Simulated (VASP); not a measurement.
# CaPt2 (C2/m) in VASP: single point with PBE

Aim: the single point of CaPt2 with PBE.

Everything below comes from runs of VASP 6.6.1. Logs are shortened: lines on timing, memory, paths and dates and some standing lists are left out, and cuts for length are marked.

## Step 1: The cell of the first run

Symmetry: C2/m, No. 12, monoclinic system. The conventional cell has a = 10.857 Å, b = 2.995 Å, c = 8.068 Å, α = 90.00°, β = 120.61°, γ = 90.00°. Within 3.8 Å of Ca (site symmetry m) lie 9 Pt at 2.92 to 3.04 Å and 4 Ca at 2.99 to 3.74 Å. Within 3.6 Å of Pt (site symmetry m) lie 6 Pt at 2.73 to 2.99 Å and 5 Ca at 2.92 to 3.04 Å. Pt (site symmetry m) has 8 Pt at 2.80 to 3.01 Å and 4 Ca at 2.99 to 3.01 Å within 3.7 Å.

## Step 2: Single point, PBE

Input file INCAR:

```
  ALGO = Normal
  EDIFF = 1E-6
  ENCUT = 520
  GGA = PE
  ISIF = 2
  ISMEAR = 0
  LASPH = T
  LCHARG = F
  LREAL = F
  LWAVE = F
  NBANDS = 39
  NELM = 100
  PREC = Accurate
  SIGMA = 0.1
```

Input file KPOINTS:

```
k-points
0
Gamma
  6 6 4
```

Input file POSCAR:

```
CaPt2
1.0
    5.3640384420     -1.4973196052     -0.8333990216
    5.3640384420      1.4973196052     -0.8333990216
   -5.6023119305      0.0000000000      7.8968566865
Ca Pt
2 4
Direct
    0.7617654463      0.7984297840      0.1987088091
    0.2015702160      0.2382345537      0.8012911909
   -0.0444278734     -0.0077573568     -0.1597224681
    1.0077573568      1.0444278734      1.1597224681
    0.5946645674      0.6313297131      0.4622480807
    0.3686702869      0.4053354326      0.5377519193
```

Potentials or basis: VASP PAW PBE potentials, release 64 (Ca_sv, Pt).

The run is started by

```bash
$ cat potpaw_PBE.64/Ca_sv/POTCAR potpaw_PBE.64/Pt/POTCAR > POTCAR
$ mpirun -np 1 vasp_std > vasp.out
```

OUTCAR:

```text
EDIFF = 1E-6
   ENCUT = 520
   GGA = PE
   ISIF = 2
   ISMEAR = 0
   LASPH = T
   LREAL = F
   NELM = 100
   PREC = Accurate

 ion  position               nearest neighbor table
   1  0.762  0.798  0.199-   4 2.92   4 2.92   4 2.95   5 2.99   5 2.99   6 3.01   6 3.01   3 3.04
                             3 3.04
   2  0.202  0.238  0.801-   3 2.92   3 2.92   3 2.95   6 2.99   6 2.99   5 3.01   5 3.01   4 3.04
                             4 3.04
   3  0.956  0.992  0.840-   4 2.73   6 2.80   6 2.80   2 2.92   2 2.92   2 2.95   5 2.96   1 3.04
                             1 3.04
   4  0.008  0.044  0.160-   3 2.73   5 2.80   5 2.80   1 2.92   1 2.92   1 2.95   6 2.96   2 3.04
                             2 3.04
   5  0.595  0.631  0.462-   4 2.80   4 2.80   6 2.93   6 2.93   3 2.96   1 2.99   1 2.99   2 3.01
                             2 3.01   6 3.01
   6  0.369  0.405  0.538-   3 2.80   3 2.80   5 2.93   5 2.93   4 2.96   2 2.99   2 2.99   1 3.01
                             1 3.01   5 3.01

  Warning from LATTYP: Got some problem with cell dimensions!
  Tried to take original basis but could not verify dimensions!
  LATTYP: Found a base centered monoclinic cell.
 ALAT       =    10.8567881690
 B/A-ratio  =     0.2758310436
 C/A-ratio  =     0.7430979904
 COS(beta)  =    -0.5092583346

  Lattice vectors:

 A1 = (  -5.3640384420,   1.4973196052,   0.8333990216)
 A2 = (  -5.3640384420,  -1.4973196052,   0.8333990216)
 A3 = (   5.1257649535,   0.0000000000,   6.2300586433)

Analysis of symmetry for initial positions (statically):
=====================================================================
 Subroutine PRICEL returns:
 Original cell was already a primitive cell.

 Routine SETGRP: Setting up the symmetry group for a
 base centered monoclinic supercell.

 Subroutine GETGRP returns: Found  4 space group operations
 (whereof  2 operations were pure point group operations)
 out of a pool of  4 trial point group operations.

The static configuration has the point symmetry C_2 .
 The point group associated with its full space group is C_2h.

Analysis of symmetry for dynamics (positions and initial velocities):
=====================================================================
 Subroutine PRICEL returns:
 Original cell was already a primitive cell.

 Routine SETGRP: Setting up the symmetry group for a
 base centered monoclinic supercell.

 Subroutine GETGRP returns: Found  4 space group operations
 (whereof  2 operations were pure point group operations)
 out of a pool of  4 trial point group operations.

The dynamic configuration has the point symmetry C_2 .
 The point group associated with its full space group is C_2h.

 Subroutine INISYM returns: Found  4 space group operations
 (whereof  2 operations are pure point group operations),
 and found     1 'primitive' translations

----------------------------------------------------------------------------------------

                                     Primitive cell

  volume of cell :     112.8682

  direct lattice vectors                    reciprocal lattice vectors
     5.364038442 -1.497319605 -0.833399022     0.104760409 -0.333930043  0.074320772
     5.364038442  1.497319605 -0.833399022     0.104760409  0.333930043  0.074320772
    -5.602311930  0.000000000  7.896856686     0.022111892  0.000000000  0.142319629

  length of vectors
     5.631112531  5.631112531  9.682264430     0.357781489  0.357781489  0.144027125

  position of ions in fractional coordinates (direct lattice)
     0.761765446  0.798429784  0.198708809
     0.201570216  0.238234554  0.801291191
     0.955572127  0.992242643  0.840277532
     0.007757357  0.044427873  0.159722468
     0.594664567  0.631329713  0.462248081
     0.368670287  0.405335433  0.537751919

  ion indices of the primitive-cell ions
   primitive index   ion index
                 1           1
                 2           2
                 3           3
                 4           4
                 5           5
                 6           6

----------------------------------------------------------------------------------------

 KPOINTS: k-points

Automatic generation of k-mesh.
 Grid dimensions read from file:
 generate k-points for:    6    6    4

 Generating k-lattice:

  Cartesian coordinates                     Fractional coordinates (reciprocal lattice)
     0.017460068 -0.055655007  0.012386795     0.166666667 -0.000000000  0.000000000
     0.017460068  0.055655007  0.012386795    -0.000000000  0.166666667  0.000000000
     0.005527973  0.000000000  0.035579907    -0.000000000 -0.000000000  0.250000000

  Length of vectors
     0.059630248  0.059630248  0.036006781

  Shift w.r.t. Gamma in fractional coordinates (k-lattice)
     0.000000000  0.000000000  0.000000000

 Subroutine IBZKPT returns following result:
 ===========================================

 Found     47 irreducible k-points:

 Following reciprocal coordinates:
            Coordinates               Weight
  0.000000  0.000000  0.000000      1.000000
  0.166667 -0.000000  0.000000      4.000000
  0.333333 -0.000000  0.000000      4.000000
  0.500000 -0.000000  0.000000      2.000000
  0.166667  0.166667  0.000000      2.000000
  0.333333  0.166667 -0.000000      4.000000
[... 16 lines left out ...]
 -0.333333  0.166667  0.250000      4.000000
 -0.166667  0.166667  0.250000      4.000000
 [... further k-points ...]
   k-points           NKPTS =     47   k-points in BZ     NKDIM =     47   number of bands    NBANDS=     39
   number of dos      NEDOS =    301   number of ions     NIONS =      6
   total plane-waves  NPLWV = 127008
   dimension x,y,z NGX =    42 NGY =   42 NGZ =   72
   dimension x,y,z NGXF=    84 NGYF=   84 NGZF=  144
   ions per type =               2   4
   NGX,Y,Z   is equivalent  to a cutoff of  12.40, 12.40, 12.36 a.u.
   NGXF,Y,Z  is equivalent  to a cutoff of  24.80, 24.80, 24.73 a.u.
 SYSTEM =  unknown system
   PREC   = accura    normal or accurate (medium, high low for compatibility)
   ISTART =      0    job   : 0-new  1-cont  2-samecut
   ICHARG =      2    charge: 1-file 2-atom 10-const
   ISPIN  =      1    spin polarized calculation?
   LNONCOLLINEAR =      F non collinear calculations
   LSORBIT =      F    spin-orbit coupling
   LASPH  =      T    aspherical Exc in radial PAW
   ENCUT  =  520.0 eV  38.22 Ry    6.18 a.u.  10.47 10.47 18.00*2*pi/ulx,y,z
   NELM   =    100;   NELMIN=  2; NELMDL= -5     # of ELM steps
   EDIFF  = 0.1E-05   stopping-criterion for ELM
   LREAL  =      F    real-space projection
   EDIFFG = 0.1E-04   stopping-criterion for IOM
   NSW    =      0    number of steps for IOM
   IBRION =     -1    ionic relax: 0-MD 1-quasi-New 2-CG
   NFREE  =      0    steps in history (QN), initial steepest desc. (CG)
   ISIF   =      2    stress and relaxation
   ISYM   =      2    0-nonsym 1-usesym 2-fastsym
   POTIM  = 0.5000    time-step for ionic-motion
   TEBEG  =    0.0;   TEEND  =   0.0 temperature during run
   PSTRESS=    0.0 pullay stress
   NELECT =      60.0000    total number of electrons
   NUPDOWN=      -1.0000    fix difference up-down
   EMIN   =  10.00;   EMAX   =-10.00  energy-range for DOS
   EFERMI =   0.00;   METHOD = LEGACY
   ISMEAR =     0;   SIGMA  =   0.10  broadening in eV -4-tet -1-fermi 0-gaus
   EFERMI_NEDOS =   21; number of points for ismear=-14 and -15
   IALGO  =     38    algorithm
   IMIX   =      4    mixing-type and parameters
     AMIX     =   0.40;   BMIX     =  1.00
     AMIX_MAG =   1.60;   BMIX_MAG =  1.00
  volume/ion in A,a.u.               =      18.81       126.95
  Fermi-wavevector in a.u.,A,eV,Ry     =   1.326177  2.506111 23.929173  1.758745
  Thomas-Fermi vector in A             =   2.455583
   LORBIT       =      0    0 simple, 1 ext, 2 COOP (PROOUT), +10 PAW based schemes
   GGA     = PE    functional components
   LHFCALC =     F    Hartree Fock is set to
   AEXX    =    0.0000 exact exchange contribution
   IVDW    =     0    specifies the selected vdW correction
   LEPSILON=     F    determine dielectric tensor
   LRPA    =     F    only Hartree local field effects (RPA)
 non-spin polarized calculation
 Gauss-broadening in eV      SIGMA  =   0.10
  energy-cutoff  :      520.00
  volume of cell :      112.87
 maximum number of plane-waves:      3061
 NGX is ok and might be reduce to    42
   NGX = 21   NGY = 21   NGZ = 37

 number of electron      60.0000001 magnetization

 Free energy of the ion-electron system (eV)
  ---------------------------------------------------
  ext. energy  EPLUGINS =         0.00000000
  ---------------------------------------------------
  free energy    TOTEN  =       -31.56096208 eV

  energy without entropy =      -31.54788039  energy(sigma->0) =      -31.55442124

 E-fermi :   7.1061     XC(G=0): -11.6038

 val. band max:        7.1017070394   @ k =   0.1667   0.1667   0.5000
 cond. band min:       7.1152447016   @ k =   0.5000   0.0000   0.5000
 fundamental gap:      0.0135376622
 Fermi energy:         7.1061052104

 k-point     1 :       0.0000    0.0000    0.0000
  band No.  band energies     occupation
      1     -32.9326      2.00000
      2     -32.9208      2.00000
      3     -14.0610      2.00000
      4     -13.9731      2.00000
      5     -13.9437      2.00000
      6     -13.8971      2.00000
[... 31 lines left out ...]
     38      11.0808      0.00000
     39      12.7342      0.00000

 k-point     2 :       0.1667   -0.0000    0.0000
  band No.  band energies     occupation
      1     -32.9024      2.00000
      2     -32.8924      2.00000
      3     -14.0273      2.00000
      4     -13.9555      2.00000
      5     -13.9262      2.00000
      6     -13.9228      2.00000
[... 31 lines left out ...]
     38      11.7053      0.00000
     39      12.2334      0.00000

 k-point     3 :       0.3333   -0.0000    0.0000
  band No.  band energies     occupation
      1     -32.8408      2.00000
      2     -32.8354      2.00000
      3     -14.3683      2.00000
      4     -14.3674      2.00000
      5     -13.9488      2.00000
      6     -13.9002      2.00000
[... 31 lines left out ...]
     38      11.9784      0.00000
     39      12.5887      0.00000

 k-point     4 :       0.5000   -0.0000    0.0000
  band No.  band energies     occupation
      1     -32.8082      2.00000
      2     -32.8079      2.00000
      3     -14.5773      2.00000
      4     -14.5768      2.00000
      5     -13.8931      2.00000
      6     -13.8928      2.00000
[... 31 lines left out ...]
     38      11.7419      0.00000
     39      12.7569      0.00000
[... 754 lines left out ...]
     38      12.2432      0.00000
     39      12.3203      0.00000

 k-point    23 :      -0.3333    0.1667    0.2500
  band No.  band energies     occupation
      1     -32.8084      2.00000
      2     -32.8077      2.00000
      3     -14.5823      2.00000
      4     -14.5721      2.00000
      5     -13.8962      2.00000
      6     -13.8895      2.00000
[... 31 lines left out ...]
     38      12.0424      0.00000
     39      12.4659      0.00000

 k-point    24 :      -0.1667    0.1667    0.2500
  band No.  band energies     occupation
      1     -32.8409      2.00000
      2     -32.8355      2.00000
      3     -14.3702      2.00000
      4     -14.3661      2.00000
      5     -13.9463      2.00000
      6     -13.8972      2.00000
[... 31 lines left out ...]
     38      11.9619      0.00000
     39      12.3963      0.00000

 [... further k-points ...]

------------------------ aborting loop because EDIFF is reached ----------------------------------------

  FORCE on cell =-STRESS in cart. coord.  units (eV):
  Direction    XX          YY          ZZ          XY          YZ          ZX
  --------------------------------------------------------------------------------------
  -------------------------------------------------------------------------------------
  Total       -0.0149873      0.1101337     -0.1425876      0.0000000      0.0000000      0.0024675
  in kB       -0.2127462      1.5633603     -2.0240472      0.0000000      0.0000000      0.0350262
  external PRESSURE =      -0.2244777 kB  Pullay stress =       0.0000000 kB

 VOLUME and BASIS-vectors are now :
 -----------------------------------------------------------------------------
  energy-cutoff  :      520.00
  volume of cell :      112.87
      direct lattice vectors                 reciprocal lattice vectors
     5.364038442 -1.497319605 -0.833399022     0.104760409 -0.333930043  0.074320772
     5.364038442  1.497319605 -0.833399022     0.104760409  0.333930043  0.074320772
    -5.602311930  0.000000000  7.896856686     0.022111892  0.000000000  0.142319629

 POSITION                                       TOTAL-FORCE (eV/Angst)
 -----------------------------------------------------------------------------------
      7.25572      0.05490      0.26891         0.030386      0.000000      0.010131
     -2.12995      0.05490      5.96115        -0.030386      0.000000     -0.010131
      5.74066      0.05491      5.01224         0.032246      0.000000     -0.024325
     -0.61489      0.05491      1.21781        -0.032246     -0.000000      0.024325
      3.98662      0.05490      2.62856         0.000004      0.000000     -0.009266
      1.13914      0.05490      3.60149        -0.000004      0.000000      0.009266
 -----------------------------------------------------------------------------------
    total drift:                                0.000000     -0.005778     -0.000000

  FREE ENERGIE OF THE ION-ELECTRON SYSTEM (eV)
  ---------------------------------------------------
  free  energy   TOTEN  =       -31.5609620812 eV

  energy  without entropy=      -31.5478803924  energy(sigma->0) =      -31.55442124
```

Run time: 3.8 min. Hardware: 1 thread of Intel Xeon 6975P-C (Granite Rapids), shared host; peak memory 0.43 GiB.

Results:

```
Free energy            : -31.5610 eV
Pressure               : 0.0 GPa
Largest force          : 0.040 eV/Å
Band gap on the k mesh : zero (bands 30 and 31 overlap by 1.73 eV)
```

Forces in eV/Å, atoms in the order of the input:
```
Ca   0.030  0.000  0.010
Ca  -0.030  0.000 -0.010
Pt   0.032  0.000 -0.024
Pt  -0.032  0.000  0.024
Pt   0.000  0.000 -0.009
Pt   0.000  0.000  0.009
```

Caveat: the k points lie up to 0.37 Å⁻¹ apart, too coarse for converged energies and pressures of a metal; spin-orbit coupling is left out, which moves the levels of the heavy elements.
